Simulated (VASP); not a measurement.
Calculation: r2SCAN meta-GGA, VASP's PBE PAW potentials (set 64) (plane waves; VASP).

VASP input:

INCAR:
```
SYSTEM=Li6TeO6
PREC=Accurate; ENCUT=520; LREAL=Auto
LASPH=T
EDIFF=1E-6; NELM=100; ALGO=Normal
LMAXMIX=4; LMIXTAU=T
ISMEAR=0; SIGMA=0.05
METAGGA=R2SCAN
IBRION=2; NSW=60; ISIF=3
EDIFFG=-0.02
LWAVE=F; LCHARG=F
```

**POSCAR**
```
Li6TeO6
1.0
  3.9301074090   2.2690401843   2.3108136871
 -3.9300999189   2.2690531575   2.3108136871
 -0.0000074901  -4.5380923411   2.3108136868
Li Te O
6 1 6
direct
  0.6998075944   0.9107175092   0.4036260863
  0.3001924056   0.0892824908   0.5963739137
  0.4036260863   0.6998075944   0.9107175092
  0.5963739137   0.3001924056   0.0892824908
  0.9107175092   0.4036260863   0.6998075944
  0.0892824908   0.5963739137   0.3001924056
  0.0000000000   0.0000000000   0.0000000000
  0.7778621677   0.6773988600   0.0646074488
  0.2221378323   0.3226011400   0.9353925512
  0.0646074488   0.7778621677   0.6773988600
  0.9353925512   0.2221378323   0.3226011400
  0.6773988600   0.0646074488   0.7778621677
  0.3226011400   0.9353925512   0.2221378323
```

### KPOINTS
```
Automatic mesh
0
Gamma
4 4 4
0 0 0
```

POTCAR, in this order: Li_sv Te O (PBE.64 set). Program: vasp_std.

Unless said otherwise, spin-orbit coupling is left out, though it shifts the bands of the heavy elements here.

### Question
Predict the energy per atom (σ→0), band gap (on the k-mesh).

### Answer

```json
{
 "energy per atom (σ→0)": "-7.825 eV/atom",
 "band gap (on the k-mesh)": "3.95 eV"
}
```

OSZICAR:
```
...
DAV:   2    -0.101730671086E+03    0.13883E-04   -0.23652E-03  1272   0.316E-01    0.742E-02
DAV:   3    -0.101730596658E+03    0.74428E-04   -0.22621E-04  1228   0.126E-01    0.290E-02
DAV:   4    -0.101730614894E+03   -0.18236E-04   -0.15320E-04  1086   0.108E-01    0.118E-02
DAV:   5    -0.101730668798E+03   -0.53904E-04   -0.65870E-05  1076   0.800E-02    0.468E-03
DAV:   6    -0.101730682696E+03   -0.13898E-04   -0.18541E-05  1136   0.388E-02    0.312E-03
DAV:   7    -0.101730688803E+03   -0.61069E-05   -0.33060E-06   927   0.160E-02    0.766E-04
DAV:   8    -0.101730689417E+03   -0.61374E-06   -0.77554E-07   815   0.787E-03
   2 F= -.10173069E+03 E0= -.10173069E+03  d E =-.591171E-03
```

The structure comes from a computed database's Li6TeO6 entry (R-3); how it stands against other phases isn't given here. This run relaxes it. Symmetry was kept, so distortions that lower it aren't found. The start is the result of an earlier pass.
